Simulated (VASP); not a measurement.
# Ca2As in VASP: single point with PBEsol

Aim: the single point of Ca2As with PBEsol.

All numbers are computed with VASP 6.6.1; they aren't measurements. Logs are shortened: lines on timing, memory, paths and dates and some standing lists are left out, and cuts for length are marked.

## 1. The cell of the first run

The typed cell holds 6 atoms: a = 5.659 Å, b = 5.659 Å, c = 7.369 Å, α = 90.00°, β = 90.00°, γ = 60.00°.

## 2. Single point, PBEsol

INCAR reads:

```
ALGO     = Normal         # electronic algorithm
EDIFF    = 1E-6           # SCF threshold, eV
ENCUT    = 520            # plane-wave cutoff, eV
GGA      = PS             # functional
ISIF     = 2              # what is computed and relaxed
ISMEAR   = 0              # smearing method
LASPH    = True           # aspherical terms in the spheres
LCHARG   = True           # write CHGCAR
LELF     = True           # ELF
LREAL    = False          # projectors in reciprocal space
LVHAR    = True         
LWAVE    = False          # write WAVECAR
NBANDS   = 34             # bands
NELM     = 60             # most SCF steps
PREC     = Accurate       # precision mode
SIGMA    = 0.0767         # smearing width, eV
```

KPOINTS reads:

```
k-points
0
Gamma
  7 7 5
```

POSCAR reads:

```
Ca2As
1.0
    2.8295600000      4.9009400000      0.0000000000
   -2.8295600000      4.9009400000      0.0000000000
    0.0000000000      0.0000000000      7.3690850000
As Ca
2 4
Direct
    0.3333000000      0.3334000000      0.2760000000
    0.6666000000      0.6667000000      0.7760000000
    0.0000000000      0.0000000000      0.0280000000
    0.0000000000      0.0000000000      0.5280000000
    0.3333000000      0.3334000000      0.7960000000
    0.6666000000      0.6667000000      0.2960000000
```

Potentials or basis: VASP PAW PBE potentials, release 64 (As, Ca_sv).

Run with:

```
> cat potpaw_PBE.64/As/POTCAR potpaw_PBE.64/Ca_sv/POTCAR > POTCAR
> mpirun -np 1 vasp_std > vasp.out
```

OUTCAR:

```text
EDIFF = 1E-6
   ENCUT = 520
   GGA = PS
   ISIF = 2
   ISMEAR = 0
   LASPH = True
   LREAL = False
   NELM = 60
   PREC = Accurate

 ion  position               nearest neighbor table
   1  0.333  0.333  0.276-
   2  0.667  0.667  0.776-
   3  0.000  0.000  0.028-
   4  0.000  0.000  0.528-
   5  0.333  0.333  0.796-
   6  0.667  0.667  0.296-

  LATTYP: Found a hexagonal cell.
 ALAT       =     5.6591185424
 C/A-ratio  =     1.3021612721

  Lattice vectors:

 A1 = (   2.8295600000,  -4.9009400000,   0.0000000000)
 A2 = (   2.8295600000,   4.9009400000,   0.0000000000)
 A3 = (   0.0000000000,   0.0000000000,   7.3690850000)

Analysis of symmetry for initial positions (statically):
=====================================================================
 Subroutine PRICEL returns:
 Original cell was already a primitive cell.

 Routine SETGRP: Setting up the symmetry group for a
 hexagonal supercell.

 Subroutine GETGRP returns: Found  2 space group operations
 (whereof  1 operations were pure point group operations)
 out of a pool of 24 trial point group operations.

The static configuration has the point symmetry C_1 .
 The point group associated with its full space group is C_1h.

Analysis of symmetry for dynamics (positions and initial velocities):
=====================================================================
 Subroutine PRICEL returns:
 Original cell was already a primitive cell.

 Routine SETGRP: Setting up the symmetry group for a
 hexagonal supercell.

 Subroutine GETGRP returns: Found  2 space group operations
 (whereof  1 operations were pure point group operations)
 out of a pool of 24 trial point group operations.

The dynamic configuration has the point symmetry C_1 .
 The point group associated with its full space group is C_1h.

 Subroutine INISYM returns: Found  2 space group operations
 (whereof  1 operations are pure point group operations),
 and found     1 'primitive' translations

----------------------------------------------------------------------------------------

                                     Primitive cell

  volume of cell :     204.3816

  direct lattice vectors                    reciprocal lattice vectors
     2.829560000  4.900940000  0.000000000     0.176705919  0.102021245  0.000000000
    -2.829560000  4.900940000  0.000000000    -0.176705919  0.102021245  0.000000000
     0.000000000  0.000000000  7.369085000     0.000000000  0.000000000  0.135702058

  length of vectors
     5.659118542  5.659118542  7.369085000     0.204042437  0.204042437  0.135702058

  position of ions in fractional coordinates (direct lattice)
     0.333300000  0.333400000  0.276000000
     0.666600000  0.666700000  0.776000000
     0.000000000  0.000000000  0.028000000
     0.000000000  0.000000000  0.528000000
     0.333300000  0.333400000  0.796000000
     0.666600000  0.666700000  0.296000000

  ion indices of the primitive-cell ions
   primitive index   ion index
                 1           1
                 2           2
                 3           3
                 4           4
                 5           5
                 6           6

----------------------------------------------------------------------------------------

 KPOINTS: k-points

Automatic generation of k-mesh.
 Grid dimensions read from file:
 generate k-points for:    7    7    5

 Generating k-lattice:

  Cartesian coordinates                     Fractional coordinates (reciprocal lattice)
     0.025243703  0.014574464  0.000000000     0.142857143  0.000000000  0.000000000
    -0.025243703  0.014574464  0.000000000     0.000000000  0.142857143  0.000000000
     0.000000000  0.000000000  0.027140412     0.000000000  0.000000000  0.200000000

  Length of vectors
     0.029148920  0.029148920  0.027140412

  Shift w.r.t. Gamma in fractional coordinates (k-lattice)
     0.000000000  0.000000000  0.000000000

 Subroutine IBZKPT returns following result:
 ===========================================

 Found     72 irreducible k-points:

 Following reciprocal coordinates:
            Coordinates               Weight
  0.000000  0.000000  0.000000      1.000000
  0.142857  0.000000  0.000000      4.000000
  0.142857  0.142857  0.000000      2.000000
  0.285714  0.000000  0.000000      4.000000
  0.285714  0.285714  0.000000      2.000000
  0.428571  0.000000  0.000000      4.000000
[... 16 lines left out ...]
  0.000000  0.285714  0.200000      4.000000
  0.428571  0.000000  0.200000      4.000000
 [... further k-points ...]
   k-points           NKPTS =     72   k-points in BZ     NKDIM =     72   number of bands    NBANDS=     34
   number of dos      NEDOS =    301   number of ions     NIONS =      6
   total plane-waves  NPLWV =  98784
   dimension x,y,z NGX =    42 NGY =   42 NGZ =   56
   dimension x,y,z NGXF=    84 NGYF=   84 NGZF=  112
   ions per type =               2   4
   NGX,Y,Z   is equivalent  to a cutoff of  12.34, 12.34, 12.63 a.u.
   NGXF,Y,Z  is equivalent  to a cutoff of  24.68, 24.68, 25.27 a.u.
 SYSTEM =  unknown system
   PREC   = accura    normal or accurate (medium, high low for compatibility)
   ISTART =      0    job   : 0-new  1-cont  2-samecut
   ICHARG =      2    charge: 1-file 2-atom 10-const
   ISPIN  =      1    spin polarized calculation?
   LNONCOLLINEAR =      F non collinear calculations
   LSORBIT =      F    spin-orbit coupling
   LASPH  =      T    aspherical Exc in radial PAW
   ENCUT  =  520.0 eV  38.22 Ry    6.18 a.u.  10.52 10.52 13.70*2*pi/ulx,y,z
   NELM   =     60;   NELMIN=  2; NELMDL= -5     # of ELM steps
   EDIFF  = 0.1E-05   stopping-criterion for ELM
   LREAL  =      F    real-space projection
   EDIFFG = 0.1E-04   stopping-criterion for IOM
   NSW    =      0    number of steps for IOM
   IBRION =     -1    ionic relax: 0-MD 1-quasi-New 2-CG
   NFREE  =      0    steps in history (QN), initial steepest desc. (CG)
   ISIF   =      2    stress and relaxation
   ISYM   =      2    0-nonsym 1-usesym 2-fastsym
   POTIM  = 0.5000    time-step for ionic-motion
   TEBEG  =    0.0;   TEEND  =   0.0 temperature during run
   PSTRESS=    0.0 pullay stress
   NELECT =      50.0000    total number of electrons
   NUPDOWN=      -1.0000    fix difference up-down
   EMIN   =  10.00;   EMAX   =-10.00  energy-range for DOS
   EFERMI =   0.00;   METHOD = LEGACY
   ISMEAR =     0;   SIGMA  =   0.08  broadening in eV -4-tet -1-fermi 0-gaus
   EFERMI_NEDOS =   21; number of points for ismear=-14 and -15
   IALGO  =     38    algorithm
   IMIX   =      4    mixing-type and parameters
     AMIX     =   0.40;   BMIX     =  1.00
     AMIX_MAG =   1.60;   BMIX_MAG =  1.00
  volume/ion in A,a.u.               =      34.06       229.87
  Fermi-wavevector in a.u.,A,eV,Ry     =   1.023884  1.934861 14.263519  1.048339
  Thomas-Fermi vector in A             =   2.157642
   LORBIT       =      0    0 simple, 1 ext, 2 COOP (PROOUT), +10 PAW based schemes
   GGA     = PS    functional components
   LHFCALC =     F    Hartree Fock is set to
   AEXX    =    0.0000 exact exchange contribution
   IVDW    =     0    specifies the selected vdW correction
   LEPSILON=     F    determine dielectric tensor
   LRPA    =     F    only Hartree local field effects (RPA)
 non-spin polarized calculation
 Gauss-broadening in eV      SIGMA  =   0.08
  energy-cutoff  :      520.00
  volume of cell :      204.38
 maximum number of plane-waves:      5536
 NGX is ok and might be reduce to    42
   NGX = 21   NGY = 21   NGZ = 27

 number of electron      50.0000001 magnetization

 Free energy of the ion-electron system (eV)
  ---------------------------------------------------
  ext. energy  EPLUGINS =         0.00000000
  ---------------------------------------------------
  free energy    TOTEN  =       -21.90326378 eV

  energy without entropy =      -21.88448177  energy(sigma->0) =      -21.89387278

 E-fermi :   2.9565     XC(G=0):  -8.3982

 val. band max:        2.9558751195   @ k =   0.4286   0.4286   0.2000
 cond. band min:       2.9576427195   @ k =  -0.4286   0.2857   0.2000
 fundamental gap:      0.0017676000
 Fermi energy:         2.9564662872

 k-point     1 :       0.0000    0.0000    0.0000
  band No.  band energies     occupation
      1     -39.3794      2.00000
      2     -39.3685      2.00000
      3     -39.2283      2.00000
      4     -39.2278      2.00000
      5     -20.4802      2.00000
      6     -20.4802      2.00000
[... 26 lines left out ...]
     33       4.9505      0.00000
     34       5.1497      0.00000

 k-point     2 :       0.1429    0.0000    0.0000
  band No.  band energies     occupation
      1     -39.3792      2.00000
      2     -39.3684      2.00000
      3     -39.2283      2.00000
      4     -39.2280      2.00000
      5     -20.4816      2.00000
      6     -20.4793      2.00000
[... 26 lines left out ...]
     33       4.8671      0.00000
     34       4.8780      0.00000

 k-point     3 :       0.1429    0.1429    0.0000
  band No.  band energies     occupation
      1     -39.3792      2.00000
      2     -39.3684      2.00000
      3     -39.2283      2.00000
      4     -39.2280      2.00000
      5     -20.4816      2.00000
      6     -20.4793      2.00000
[... 26 lines left out ...]
     33       4.8716      0.00000
     34       4.8837      0.00000
[... 704 lines left out ...]
 k-point    23 :       0.0000    0.2857    0.2000
  band No.  band energies     occupation
      1     -39.3779      2.00000
      2     -39.3694      2.00000
      3     -39.2284      2.00000
      4     -39.2283      2.00000
      5     -20.4819      2.00000
      6     -20.4770      2.00000
[... 26 lines left out ...]
     33       4.6567      0.00000
     34       4.8997      0.00000

 k-point    24 :       0.4286    0.0000    0.2000
  band No.  band energies     occupation
      1     -39.3776      2.00000
      2     -39.3694      2.00000
      3     -39.2286      2.00000
      4     -39.2284      2.00000
      5     -20.4841      2.00000
      6     -20.4790      2.00000
[... 26 lines left out ...]
     33       4.6322      0.00000
     34       4.8943      0.00000

 [... further k-points ...]
[... 5 lines left out ...]
  --------------------------------------------------------------------------------------
  -------------------------------------------------------------------------------------
  Total       -8.3033617     -8.3035455     -7.6227735      0.0000000      0.0000000     -0.0001193
  in kB      -65.0912607    -65.0927020    -59.7560308      0.0000000      0.0000000     -0.0009356
  external PRESSURE =     -63.3133312 kB  Pullay stress =       0.0000000 kB

 VOLUME and BASIS-vectors are now :
 -----------------------------------------------------------------------------
  energy-cutoff  :      520.00
  volume of cell :      204.38
      direct lattice vectors                 reciprocal lattice vectors
     2.829560000  4.900940000  0.000000000     0.176705919  0.102021245  0.000000000
    -2.829560000  4.900940000  0.000000000    -0.176705919  0.102021245  0.000000000
     0.000000000  0.000000000  7.369085000     0.000000000  0.000000000  0.135702058

 POSITION                                       TOTAL-FORCE (eV/Angst)
 -----------------------------------------------------------------------------------
     -0.00028      3.26746      2.03387        -0.000183     -0.000045     -0.068171
     -0.00028      6.53442      5.71841        -0.000183      0.000045     -0.068171
      0.00000      0.00000      0.20633        -0.000206      0.000045      0.130993
      0.00000      0.00000      3.89088        -0.000206     -0.000045      0.130993
     -0.00028      3.26746      5.86579         0.000389     -0.000296     -0.062822
     -0.00028      6.53442      2.18125         0.000389      0.000296     -0.062822
 -----------------------------------------------------------------------------------
    total drift:                               -0.000012     -0.000000      0.000566

  FREE ENERGIE OF THE ION-ELECTRON SYSTEM (eV)
  ---------------------------------------------------
  free  energy   TOTEN  =       -21.9032637823 eV

  energy  without entropy=      -21.8844817725  energy(sigma->0) =      -21.89387278
```

Run time: 5.6 min. Hardware: 1 thread of Intel Xeon Platinum 8375C at 2.90GHz (Ice Lake), shared host; peak memory 0.58 GiB.

What came out:

* Free energy: -21.9033 eV
* Pressure: -6.3 GPa
* Largest force: 0.131 eV/Å
* Band gap on the k mesh: zero (bands 25 and 26 overlap by 0.48 eV)

Forces in eV/Å, atoms in the order of the input:
```
As   0.000  0.000 -0.068
As   0.000  0.000 -0.068
Ca   0.000  0.000  0.131
Ca   0.000  0.000  0.131
Ca   0.000  0.000 -0.063
Ca   0.000  0.000 -0.063
```

Stress tensor (GPa, compression positive):
```
-6.51  0.00  0.00
 0.00 -6.51  0.00
 0.00  0.00 -5.98
```

Levels at points of the mesh, in eV from the Fermi level:
```
           k point  band 21  band 22  band 23  band 24  band 25  band 26  band 27  band 28  band 29  band 30
(0.00, 0.00, 0.00)    -2.52    -1.95    -1.95    -1.85    -0.91     0.04     0.33     0.42     0.42     0.45
```

Caveat: the cell stands under tension; the PAW data sets were made with another functional, which shifts forces and pressure a little.
